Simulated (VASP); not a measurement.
Method: PBE GGA, VASP's PBE PAW potentials (set 64) (plane waves; VASP).

VASP input:

KPOINTS:
```
Automatic
0
G
9 9 7
0 0 0
```

POSCAR:
```
BRh
1
    3.3770700000     0.0000000000     0.0000000000
   -1.6885350000     2.9246280000     0.0000000000
    0.0000000000     0.0000000000     4.0956800000
B Rh
2 2
Direct
  0.0000000000   0.0000000000   0.0000000000
  0.0000000000   0.0000000000   0.5000000000
  0.6666670000   0.3333330000   0.7500000000
  0.3333330000   0.6666670000   0.2500000000
```

### INCAR
```
ALGO=Normal
EDIFF=1E-4
ENCUT=520
GGA=PE
ISIF=2
ISMEAR=1
LASPH=.TRUE.
LCHARG=.FALSE.
LMAXMIX=4
LREAL=.FALSE.
LWAVE=.FALSE.
NELM=100
PREC=Accurate
SIGMA=0.1
SYSTEM=BRh
```

POTCAR, in this order: B Rh_pv (PBE.64 set). Program: vasp_std.

Predict the energy per atom (σ→0), pressure.

```yaml
energy per atom (σ→0): -7.372 eV/atom
pressure: 29.0 kbar
```

OSZICAR:
```
...
DAV:   4    -0.322188261172E+02   -0.16066E+00   -0.16038E+00  2380   0.107E+01
DAV:   5    -0.322212133424E+02   -0.23872E-02   -0.23871E-02  2552   0.121E+00    0.246E+01
DAV:   6    -0.299017783030E+02    0.23194E+01   -0.20349E+01  2346   0.385E+01    0.606E+00
DAV:   7    -0.295025310587E+02    0.39925E+00   -0.26981E+00  2256   0.162E+01    0.528E+00
DAV:   8    -0.294893199979E+02    0.13211E-01   -0.62939E-02  2364   0.211E+00    0.118E+00
DAV:   9    -0.294865941353E+02    0.27259E-02   -0.11681E-02  2388   0.918E-01    0.998E-02
DAV:  10    -0.294865594577E+02    0.34678E-04   -0.51768E-04  2316   0.215E-01
   1 F= -.29486559E+02 E0= -.29486497E+02  d E =-.188337E-03
```

The structure comes from a computed database's BRh entry (P6_3/mmc); how it stands against other phases isn't given here. The cell was not relaxed at this level. The run is one of a series of settings (EDIFF = 1E-4 against the base run), some of them coarse on purpose.
